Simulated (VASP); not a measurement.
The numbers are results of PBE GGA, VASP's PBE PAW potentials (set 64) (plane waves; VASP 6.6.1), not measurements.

VASP ran on this input.

File POSCAR:
```
AlZn35O35
1
    4.9323206973    -8.5430314063     0.0000000000
    4.9323206973     8.5430314063     0.0000000000
    0.0000000000     0.0000000000    10.5847754337
Zn O Al
35 35 1
Direct
  0.2222220000   0.1111110000   0.2500000000
  0.1111110000   0.2222220000   0.0000000000
  0.2222220000   0.1111110000   0.7500000000
  0.1143990000   0.2226240000   0.4985370000
  0.2199970000   0.4370680000   0.2512460000
  0.1111110000   0.5555560000   0.0000000000
  0.2222220000   0.4444440000   0.7500000000
  0.1074810000   0.5489290000   0.5020370000
  0.2222220000   0.7777780000   0.2500000000
  0.1111110000   0.8888890000   0.0000000000
  0.2222220000   0.7777780000   0.7500000000
  0.1111110000   0.8888890000   0.5000000000
  0.5555560000   0.1111110000   0.2500000000
  0.4444440000   0.2222220000   0.0000000000
  0.5555560000   0.1111110000   0.7500000000
  0.4444440000   0.2222220000   0.5000000000
  0.5555560000   0.4444440000   0.2500000000
  0.4444440000   0.5555560000   0.0000000000
  0.5555560000   0.4444440000   0.7500000000
  0.5555560000   0.7777780000   0.2500000000
  0.4444440000   0.8888890000   0.0000000000
  0.5555560000   0.7777780000   0.7500000000
  0.4444440000   0.8888890000   0.5000000000
  0.8888890000   0.1111110000   0.2500000000
  0.7777780000   0.2222220000   0.0000000000
  0.8888890000   0.1111110000   0.7500000000
  0.7777780000   0.2222220000   0.5000000000
  0.8888890000   0.4444440000   0.2500000000
  0.7777780000   0.5555560000   0.0000000000
  0.8888890000   0.4444440000   0.7500000000
  0.7777780000   0.5555560000   0.5000000000
  0.8888890000   0.7777780000   0.2500000000
  0.7777780000   0.8888890000   0.0000000000
  0.8888890000   0.7777780000   0.7500000000
  0.7777780000   0.8888890000   0.5000000000
  0.2222220000   0.1111110000   0.4410000000
  0.1111110000   0.2222220000   0.1910000000
  0.2222220000   0.1111110000   0.9410000000
  0.1111110000   0.2222220000   0.6910000000
  0.1111110000   0.5555560000   0.1910000000
  0.2222220000   0.4444440000   0.9410000000
  0.1111110000   0.5555560000   0.6910000000
  0.2222220000   0.7777780000   0.4410000000
  0.1111110000   0.8888890000   0.1910000000
  0.2222220000   0.7777780000   0.9410000000
  0.1111110000   0.8888890000   0.6910000000
  0.5555560000   0.1111110000   0.4410000000
  0.4444440000   0.2222220000   0.1910000000
  0.5555560000   0.1111110000   0.9410000000
  0.4444440000   0.2222220000   0.6910000000
  0.5555560000   0.4444440000   0.4410000000
  0.4444440000   0.5555560000   0.1910000000
  0.5555560000   0.4444440000   0.9410000000
  0.4444440000   0.5555560000   0.6910000000
  0.5555560000   0.7777780000   0.4410000000
  0.4444440000   0.8888890000   0.1910000000
  0.5555560000   0.7777780000   0.9410000000
  0.4444440000   0.8888890000   0.6910000000
  0.8888890000   0.1111110000   0.4410000000
  0.7777780000   0.2222220000   0.1910000000
  0.8888890000   0.1111110000   0.9410000000
  0.7777780000   0.2222220000   0.6910000000
  0.8888890000   0.4444440000   0.4410000000
  0.7777780000   0.5555560000   0.1910000000
  0.8888890000   0.4444440000   0.9410000000
  0.7777780000   0.5555560000   0.6910000000
  0.8888890000   0.7777780000   0.4410000000
  0.7777780000   0.8888890000   0.1910000000
  0.8888890000   0.7777780000   0.9410000000
  0.7777780000   0.8888890000   0.6910000000
  0.4439650000   0.5499550000   0.5023940000
```

**KPOINTS**
```
kpoints
0
gamma
  1 1 1
```

### INCAR
```
# general
SYSTEM  = AlZn35O35
PREC    = Normal
ENCUT   = 400
LREAL   = Auto   # projection in real space or not
LASPH   = T   # aspherical one-centre terms
ISYM    = 0
NELECT  = 632.0

# electronic loop
EDIFF   = 1E-5   # SCF stop (eV)
NELM    = 100   # most electronic steps
NELMIN  = 4
ALGO    = Fast   # Davidson, then RMM-DIIS
LMAXMIX = 4   # l cut-off of mixed one-centre charges

# smearing
ISMEAR  = 0   # Gaussian
SIGMA   = 0.05   # width (eV)

# functional
GGA     = PE   # PBE

# spin
ISPIN   = 2
MAGMOM  = 71*0.0282
NUPDOWN = 2

# ions
IBRION  = 2   # conjugate gradients
NSW     = 70   # most ionic steps
ISIF    = 2
EDIFFG  = -0.03   # ionic stop

# output
LWAVE   = T
LCHARG  = F
LORBIT  = 10
```

POTCAR, in this order: Zn O Al (PBE.64 set). Program: vasp_gam.

What VASP printed:

### OSZICAR
```
...
       N       E                     dE             d eps       ncg     rms          rms(c)
DAV:   1    -0.318134123696E+03   -0.17899E-02   -0.24973E+00  1584   0.297E+00    0.209E-01
RMM:   2    -0.318137149446E+03   -0.30257E-02   -0.32541E-02  1524   0.370E-01    0.134E-01
RMM:   3    -0.318137287313E+03   -0.13787E-03   -0.37964E-03  1524   0.138E-01    0.749E-02
RMM:   4    -0.318137270960E+03    0.16353E-04   -0.50674E-04  1533   0.555E-02    0.582E-02
RMM:   5    -0.318137251299E+03    0.19661E-04   -0.13831E-04  1429   0.264E-02    0.190E-02
RMM:   6    -0.318137254716E+03   -0.34170E-05   -0.40887E-05  1154   0.116E-02
  24 F= -.31813725E+03 E0= -.31813724E+03  d E =-.492823E-02  mag=     2.0000
       N       E                     dE             d eps       ncg     rms          rms(c)
DAV:   1    -0.318135421282E+03    0.18300E-02   -0.27337E+00  1544   0.311E+00    0.219E-01
RMM:   2    -0.318138786818E+03   -0.33655E-02   -0.36155E-02  1524   0.390E-01    0.141E-01
RMM:   3    -0.318138941995E+03   -0.15518E-03   -0.42203E-03  1524   0.146E-01    0.796E-02
RMM:   4    -0.318138923749E+03    0.18246E-04   -0.56609E-04  1531   0.589E-02    0.618E-02
RMM:   5    -0.318138901300E+03    0.22449E-04   -0.15720E-04  1452   0.280E-02    0.200E-02
RMM:   6    -0.318138905203E+03   -0.39029E-05   -0.46663E-05  1189   0.123E-02
  25 F= -.31813891E+03 E0= -.31813890E+03  d E =-.657872E-02  mag=     2.0000
       N       E                     dE             d eps       ncg     rms          rms(c)
DAV:   1    -0.318139315550E+03   -0.41425E-03   -0.26628E+00  1544   0.307E+00    0.213E-01
RMM:   2    -0.318142698052E+03   -0.33825E-02   -0.35607E-02  1522   0.385E-01    0.122E-01
RMM:   3    -0.318142875489E+03   -0.17744E-03   -0.42773E-03  1522   0.146E-01    0.714E-02
RMM:   4    -0.318142872198E+03    0.32906E-05   -0.55602E-04  1533   0.579E-02    0.579E-02
RMM:   5    -0.318142855653E+03    0.16545E-04   -0.15406E-04  1431   0.271E-02    0.159E-02
RMM:   6    -0.318142859946E+03   -0.42927E-05   -0.37397E-05  1128   0.113E-02
  26 F= -.31814286E+03 E0= -.31814285E+03  d E =-.395474E-02  mag=     2.0000
       N       E                     dE             d eps       ncg     rms          rms(c)
DAV:   1    -0.318138028285E+03    0.48274E-02   -0.51492E+00  1544   0.426E+00    0.297E-01
RMM:   2    -0.318144580058E+03   -0.65518E-02   -0.68918E-02  1522   0.536E-01    0.170E-01
RMM:   3    -0.318144926723E+03   -0.34666E-03   -0.82687E-03  1522   0.204E-01    0.991E-02
RMM:   4    -0.318144922289E+03    0.44334E-05   -0.10780E-03  1538   0.805E-02    0.805E-02
RMM:   5    -0.318144890434E+03    0.31856E-04   -0.29342E-04  1501   0.375E-02    0.223E-02
RMM:   6    -0.318144898584E+03   -0.81506E-05   -0.72718E-05  1321   0.158E-02
  27 F= -.31814490E+03 E0= -.31814489E+03  d E =-.599338E-02  mag=     2.0000
       N       E                     dE             d eps       ncg     rms          rms(c)
DAV:   1    -0.318143338164E+03    0.15523E-02   -0.38930E+00  1544   0.371E+00    0.267E-01
RMM:   2    -0.318148515776E+03   -0.51776E-02   -0.55426E-02  1524   0.480E-01    0.165E-01
RMM:   3    -0.318148778386E+03   -0.26261E-03   -0.66660E-03  1526   0.182E-01    0.900E-02
RMM:   4    -0.318148766432E+03    0.11954E-04   -0.87000E-04  1531   0.720E-02    0.763E-02
RMM:   5    -0.318148735260E+03    0.31172E-04   -0.23417E-04  1489   0.339E-02    0.234E-02
RMM:   6    -0.318148741155E+03   -0.58943E-05   -0.65948E-05  1293   0.147E-02
  28 F= -.31814874E+03 E0= -.31814874E+03  d E =-.384257E-02  mag=     2.0000
       N       E                     dE             d eps       ncg     rms          rms(c)
DAV:   1    -0.318144852151E+03    0.38831E-02   -0.32960E+00  1552   0.341E+00    0.248E-01
RMM:   2    -0.318149258848E+03   -0.44067E-02   -0.47130E-02  1522   0.442E-01    0.152E-01
RMM:   3    -0.318149482915E+03   -0.22407E-03   -0.56484E-03  1524   0.168E-01    0.828E-02
RMM:   4    -0.318149473712E+03    0.92030E-05   -0.73700E-04  1531   0.662E-02    0.701E-02
RMM:   5    -0.318149448027E+03    0.25684E-04   -0.19681E-04  1468   0.312E-02    0.217E-02
RMM:   6    -0.318149453101E+03   -0.50740E-05   -0.56227E-05  1236   0.135E-02
  29 F= -.31814945E+03 E0= -.31814945E+03  d E =-.455452E-02  mag=     2.0000
       N       E                     dE             d eps       ncg     rms          rms(c)
DAV:   1    -0.318146892502E+03    0.25555E-02   -0.34858E+00  1560   0.350E+00    0.243E-01
RMM:   2    -0.318151365011E+03   -0.44725E-02   -0.47999E-02  1524   0.441E-01    0.146E-01
RMM:   3    -0.318151576594E+03   -0.21158E-03   -0.57083E-03  1528   0.169E-01    0.815E-02
RMM:   4    -0.318151567555E+03    0.90395E-05   -0.75089E-04  1533   0.663E-02    0.699E-02
RMM:   5    -0.318151539962E+03    0.27592E-04   -0.20196E-04  1460   0.309E-02    0.202E-02
RMM:   6    -0.318151545134E+03   -0.51719E-05   -0.53514E-05  1229   0.133E-02
  30 F= -.31815155E+03 E0= -.31815154E+03  d E =-.209203E-02  mag=     2.0000
       N       E                     dE             d eps       ncg     rms          rms(c)
DAV:   1    -0.318150923029E+03    0.61693E-03   -0.53036E-01  1680   0.136E+00    0.973E-02
RMM:   2    -0.318151617661E+03   -0.69463E-03   -0.74190E-03  1524   0.173E-01    0.578E-02
RMM:   3    -0.318151652948E+03   -0.35287E-04   -0.88687E-04  1526   0.662E-02    0.320E-02
RMM:   4    -0.318151652331E+03    0.61735E-06   -0.11767E-04  1455   0.262E-02    0.276E-02
RMM:   5    -0.318151648593E+03    0.37377E-05   -0.30934E-05  1072   0.122E-02
  31 F= -.31815165E+03 E0= -.31815165E+03  d E =-.219549E-02  mag=     2.0000
       N       E                     dE             d eps       ncg     rms          rms(c)
DAV:   1    -0.318151771933E+03   -0.11960E-03   -0.72382E-01  1568   0.163E+00    0.145E-01
RMM:   2    -0.318153117224E+03   -0.13453E-02   -0.14467E-02  1520   0.253E-01    0.101E-01
RMM:   3    -0.318153196588E+03   -0.79364E-04   -0.18219E-03  1520   0.946E-02    0.512E-02
RMM:   4    -0.318153189360E+03    0.72282E-05   -0.21621E-04  1514   0.358E-02    0.404E-02
RMM:   5    -0.318153179405E+03    0.99554E-05   -0.57488E-05  1304   0.180E-02
  32 F= -.31815318E+03 E0= -.31815318E+03  d E =-.153081E-02  mag=     2.0000
       N       E                     dE             d eps       ncg     rms          rms(c)
DAV:   1    -0.318151830464E+03    0.13589E-02   -0.90619E-01  1536   0.182E+00    0.167E-01
RMM:   2    -0.318153499001E+03   -0.16685E-02   -0.17985E-02  1520   0.281E-01    0.118E-01
RMM:   3    -0.318153599056E+03   -0.10006E-03   -0.22653E-03  1520   0.105E-01    0.578E-02
RMM:   4    -0.318153590922E+03    0.81343E-05   -0.26647E-04  1528   0.395E-02    0.469E-02
RMM:   5    -0.318153579049E+03    0.11873E-04   -0.71807E-05  1353   0.198E-02    0.193E-02
RMM:   6    -0.318153580505E+03   -0.14553E-05   -0.25497E-05  1001   0.878E-03
  33 F= -.31815358E+03 E0= -.31815358E+03  d E =-.193191E-02  mag=     2.0000
       N       E                     dE             d eps       ncg     rms          rms(c)
DAV:   1    -0.318153554994E+03    0.24055E-04   -0.31537E-02  1696   0.340E-01    0.268E-02
RMM:   2    -0.318153610082E+03   -0.55088E-04   -0.59548E-04  1520   0.516E-02    0.187E-02
RMM:   3    -0.318153613057E+03   -0.29743E-05   -0.74100E-05  1304   0.189E-02    0.100E-02
RMM:   4    -0.318153612498E+03    0.55863E-06   -0.84180E-06   863   0.729E-03
  34 F= -.31815361E+03 E0= -.31815361E+03  d E =-.196390E-02  mag=     2.0000
       N       E                     dE             d eps       ncg     rms          rms(c)
DAV:   1    -0.318153815228E+03   -0.20217E-03   -0.43220E-01  1584   0.126E+00    0.901E-02
RMM:   2    -0.318154357251E+03   -0.54202E-03   -0.59140E-03  1521   0.160E-01    0.567E-02
RMM:   3    -0.318154382546E+03   -0.25296E-04   -0.70570E-04  1520   0.591E-02    0.313E-02
RMM:   4    -0.318154378048E+03    0.44976E-05   -0.84620E-05  1427   0.227E-02
  35 F= -.31815438E+03 E0= -.31815438E+03  d E =-.765550E-03  mag=     2.0000
```

**OUTCAR**
```
------------------------ aborting loop because EDIFF is reached ----------------------------------------
  FORCE on cell =-STRESS in cart. coord.  units (eV):
  Direction    XX          YY          ZZ          XY          YZ          ZX
  --------------------------------------------------------------------------------------
  Total      -24.8968766    -24.7613568    -28.4298649     -0.3466850     -0.1804049      0.2697193
  in kB      -44.7178068    -44.4743969    -51.0634819     -0.6226882     -0.3240291      0.4844485
  external PRESSURE =     -46.7518952 kB  Pullay stress =       0.0000000 kB
  volume of cell :      892.02
      direct lattice vectors                 reciprocal lattice vectors
     4.932320697 -8.543031406  0.000000000     0.101372159 -0.058527234  0.000000000
     4.932320697  8.543031406  0.000000000     0.101372159  0.058527234  0.000000000
     0.000000000  0.000000000 10.584775434     0.000000000  0.000000000  0.094475316
  FREE ENERGIE OF THE ION-ELECTRON SYSTEM (eV)
  ---------------------------------------------------
  free  energy   TOTEN  =      -318.1543780484 eV

  energy  without entropy=     -318.1543751669  energy(sigma->0) =     -318.15437661

 total charge

# of ion       s       p       d       tot
------------------------------------------
    1        0.445   0.453   9.892  10.789
    2        0.444   0.446   9.886  10.776
    3        0.444   0.446   9.887  10.778
    4        0.480   0.432   9.856  10.768
    5        0.478   0.442   9.862  10.782
    6        0.444   0.446   9.886  10.777
    7        0.439   0.437   9.886  10.762
    8        0.480   0.433   9.856  10.769
    9        0.445   0.453   9.892  10.790
   10        0.445   0.450   9.889  10.784
   11        0.444   0.447   9.887  10.778
   12        0.444   0.447   9.884  10.776
   13        0.445   0.452   9.890  10.787
   14        0.444   0.445   9.887  10.776
   15        0.444   0.446   9.887  10.776
   16        0.440   0.435   9.885  10.760
   17        0.444   0.445   9.889  10.778
   18        0.446   0.452   9.888  10.786
   19        0.445   0.440   9.884  10.769
   20        0.444   0.445   9.888  10.778
   21        0.444   0.445   9.887  10.776
   22        0.444   0.440   9.884  10.769
   23        0.440   0.436   9.885  10.760
   24        0.445   0.452   9.891  10.788
   25        0.445   0.449   9.889  10.783
   26        0.444   0.445   9.887  10.775
   27        0.444   0.449   9.890  10.782
   28        0.445   0.453   9.891  10.788
   29        0.444   0.446   9.888  10.778
   30        0.444   0.445   9.887  10.776
   31        0.445   0.442   9.882  10.769
   32        0.446   0.452   9.891  10.789
   33        0.444   0.446   9.888  10.777
   34        0.444   0.446   9.888  10.778
   35        0.445   0.441   9.882  10.768
   36        1.578   3.449   0.000   5.027
   37        1.576   3.452   0.000   5.028
   38        1.576   3.455   0.000   5.030
   39        1.576   3.449   0.000   5.025
   40        1.576   3.452   0.000   5.028
   41        1.576   3.450   0.000   5.026
   42        1.576   3.449   0.000   5.026
   43        1.578   3.449   0.000   5.027
   44        1.575   3.458   0.000   5.033
   45        1.576   3.455   0.000   5.030
   46        1.576   3.451   0.000   5.027
   47        1.576   3.450   0.000   5.026
   48        1.575   3.456   0.000   5.032
   49        1.576   3.454   0.000   5.030
   50        1.576   3.456   0.000   5.031
   51        1.579   3.491   0.000   5.070
   52        1.576   3.456   0.000   5.031
   53        1.575   3.454   0.000   5.029
   54        1.577   3.495   0.000   5.073
   55        1.579   3.490   0.000   5.070
   56        1.575   3.456   0.000   5.031
   57        1.575   3.454   0.000   5.029
   58        1.576   3.456   0.000   5.032
   59        1.577   3.446   0.000   5.024
   60        1.575   3.459   0.000   5.034
   61        1.575   3.454   0.000   5.030
   62        1.576   3.454   0.000   5.030
   63        1.577   3.447   0.000   5.024
   64        1.575   3.456   0.000   5.031
   65        1.575   3.454   0.000   5.030
   66        1.576   3.453   0.000   5.029
   67        1.576   3.453   0.000   5.029
   68        1.575   3.456   0.000   5.031
   69        1.576   3.455   0.000   5.031
   70        1.576   3.453   0.000   5.029
   71        0.362   0.395   0.000   0.757
--------------------------------------------------
tot         71.171 136.951 345.972 554.093

 magnetization (x)

# of ion       s       p       d       tot
------------------------------------------
    1        0.009   0.000  -0.000   0.009
    2        0.009   0.001   0.001   0.012
    3        0.010   0.001  -0.000   0.010
    4        0.013   0.023   0.007   0.044
    5        0.007   0.018   0.010   0.035
    6        0.010   0.001   0.001   0.012
    7        0.009  -0.000   0.000   0.009
    8        0.013   0.023   0.007   0.043
    9        0.009   0.000  -0.000   0.009
   10        0.011   0.000  -0.001   0.011
...
```
(Selected blocks of OUTCAR.)

### CONTCAR
```
AlZn35O35
   1.00000000000000
     4.9323206972999998   -8.5430314063000008    0.0000000000000000
     4.9323206972999998    8.5430314063000008    0.0000000000000000
     0.0000000000000000    0.0000000000000000   10.5847754337000008
  Zn              O               Al
    35    35     1
Direct
     0.2220758194997143    0.1096566518748130    0.2478153270017880
     0.1108839943512477    0.2216487136101248    0.9988906076431869
     0.2237370804821778    0.1101179037955032    0.7529391981893850
     0.1021865719375772    0.2030110775665058    0.5052516140718677
     0.2206308877591902    0.4433027798697647    0.2363783161786724
     0.1107854867576556    0.5557180780426165    0.9991923277511351
     0.2220120248638639    0.4442109031867229    0.7504927157902359
     0.1015870039210305    0.5650410705905530    0.5051835999479913
     0.2222208230788407    0.7788780716160133    0.2479115208420120
     0.1105974500780992    0.8884505063153064    0.9995558560120131
     0.2237735743366509    0.7798263807176768    0.7528454450235951
     0.1127902434751039    0.8894928463911668    0.5009556338872894
     0.5554529691262033    0.1109809898251471    0.2495344706026098
     0.4447245024899106    0.2216276273788857    0.0017215344127755
     0.5555177768651213    0.1107946685420930    0.7515927932529954
     0.4446952112934892    0.2204475515167210    0.5023340534955341
     0.5556316298656870    0.4439700342803454    0.2488264091353927
     0.4447249122558888    0.5554481895595790    0.0005292924235491
     0.5588904256233226    0.4419188823046782    0.7535346765833657
     0.5554160343273487    0.7779096001396715    0.2489694354519634
     0.4447269691298284    0.8890008470734733    0.0016822740284236
     0.5587142025816930    0.7829071020509507    0.7532989293033340
     0.4444629083818301    0.8902346997250579    0.5022490167946282
     0.8860713675600270    0.1100920433793406    0.2478482886358928
     0.7766648889064655    0.2213457182772768    0.9998078656703774
     0.8880215738045798    0.1110383931949411    0.7529466462245716
     0.7765558221508341    0.2212687100404056    0.5028597160695026
     0.8862676949718801    0.4423038503411879    0.2478103089015242
     0.7778929678131506    0.5557285772171956    0.0013974299162515
     0.8881338243803647    0.4431327865107542    0.7527860230633440
     0.7823702162122167    0.5587749722694219    0.5021571085781275
     0.8895355074134248    0.7779347175584086    0.2493222003990203
     0.7779362978319706    0.8880273519771716    0.0013690512200142
     0.8903404872149381    0.7782090596408460    0.7520151385535528
     0.7821439726732420    0.8899142564109078    0.5022271840226831
     0.2242529103013851    0.1128561014722560    0.4385788453958431
     0.1105324647171953    0.2224926594381638    0.1923334365305369
     0.2225658466733889    0.1116424769039850    0.9410928386058097
     0.1126314303067473    0.2235378492684072    0.6890335192837037
     0.1107742293896858    0.5544118361794579    0.1925633698648172
     0.2234997213305676    0.4450698646366602    0.9386006717772619
     0.1126393953440591    0.5554333357249156    0.6888638122341982
     0.2240366002402203    0.7773192469333959    0.4386339962898596
     0.1108373675651160    0.8885468958701376    0.1896789734088664
     0.2225619045819610    0.7771870627827793    0.9410078836732017
     0.1121882879073552    0.8892028413324438    0.6892284985682532
     0.5554576898037925    0.1107514622200121    0.4401968902237320
     0.4449106173693916    0.2236715215394763    0.1924656434420288
     0.5545983514377255    0.1102167919703145    0.9403049380435319
     0.4449366439497012    0.2232887206604765    0.6895074256576864
     0.5471556081761417    0.4548147897713702    0.4462283928939472
     0.4426126204107915    0.5544637936132213    0.1935026143646540
     0.5547311110165146    0.4448820895675107    0.9402283942720844
     0.4458677233258814    0.5559103292698850    0.6738607601459147
     0.5467772305908696    0.7581356051035912    0.4462453730124717
     0.4449185194876193    0.8877238216511786    0.1924462732527462
     0.5548219856846941    0.7758723834355341    0.9400291587402432
     0.4449500079219360    0.8877945590302943    0.6894179010070162
     0.8882697087228423    0.1107136761992734    0.4391906068471161
     0.7768374546284350    0.2215662938392337    0.1896829989440275
     0.8891248185906651    0.1103978087938882    0.9411490475225351
     0.7783014562383165    0.2221874492714327    0.6906361979716201
     0.8878639758925049    0.4435070188834817    0.4391046587830469
     0.7758660031980734    0.5547150062212217    0.1922044261419947
     0.8891797549136672    0.4447133093605568    0.9410146727993324
     0.7780469166740172    0.5554533453704306    0.6893949691966544
     0.8898491784501487    0.7781465642213576    0.4396558834543526
     0.7756520309845879    0.8872621330285446    0.1922342754229394
     0.8882981556074036    0.7770486430437094    0.9404410249996611
     0.7780163110575562    0.8886498069390018    0.6894749716901128
     0.4629948440944658    0.5644012936611655    0.5067486464596863
```

At this cut-off the stress carries a Pulay error, which pulls relaxed volumes low. The cell is charged, with a uniform compensating background. The supercell is sampled at Γ alone, which is coarse: total energies, pressure and levels can be off, energies of defects by several tenths of an eV.

The cell is a supercell with a defect, built from ZnO (wurtzite): Al_Zn-vac_O, charge +1. NUPDOWN = 2 holds it in a triplet, which is an excited state here: the highest filled spin-up level (2.40 eV) lies above the lowest empty spin-down level (1.26 eV). The energy and the relaxed geometry belong to this triplet, not to the closed-shell singlet expected as the ground state.
